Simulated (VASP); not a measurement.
# YSi2 (space group P6/mmm): computed properties

Computed with LDA (Ceperley-Alder, Perdew-Zunger), VASP's LDA PAW potentials (set 64) (plane waves; VASP).

```json
{
  "space_group": "P6/mmm (191)",
  "cell": "a = b = 4.025 Å, c = 3.867 Å, α = β = 90.00°, γ = 120.00°",
  "volume_per_atom": "18.08 Å³/atom",
  "band gap (over mesh and band path)": "none (metal, semimetal or under 0.01 eV)",
  "band_gap_with_spin_orbit_coupling": "none (metallic)",
  "density": "4.44 g/cm³",
  "optical Γ-point spectrum": "103, 189 (×2), 271, 453 (×2) cm⁻¹",
  "C11": "111 GPa",
  "C12": "130 GPa",
  "C13": "60.6 GPa",
  "C33": "150 GPa",
  "C44": "57.3 GPa",
  "C66": "-9.8 GPa"
}
```

```cif
data_Si2Y
_chemical_formula_sum 'Y1 Si2'
_space_group_name_H-M_alt 'P 1'
_space_group_IT_number 1
_cell_length_a 4.02490
_cell_length_b 4.02490
_cell_length_c 3.86691
_cell_angle_alpha 90.000
_cell_angle_beta 90.000
_cell_angle_gamma 120.000
loop_
_space_group_symop_operation_xyz
  'x, y, z'
loop_
_atom_site_label
_atom_site_type_symbol
_atom_site_fract_x
_atom_site_fract_y
_atom_site_fract_z
_atom_site_occupancy
Y1 Y 0.00000 0.00000 0.00000 1
Si1 Si 0.33333 0.66667 0.50000 1
Si2 Si 0.66667 0.33333 0.50000 1
```

Finite-difference elastic constants of metals are sensitive to mesh and smearing; shear constants can be off by tens of GPa. Here C66 is negative (C11 < C12), so as computed the cell is mechanically unstable to in-plane shear; the value is small enough that its sign is uncertain.

The structure comes from a computed database's YSi2 entry (P6/mmm); how it stands against other phases isn't given here. It was relaxed first, which changed the volume by -5 %. Symmetry was kept, so distortions that lower it aren't found. The electron count is odd and the run is not spin-polarised, which forces a metal.
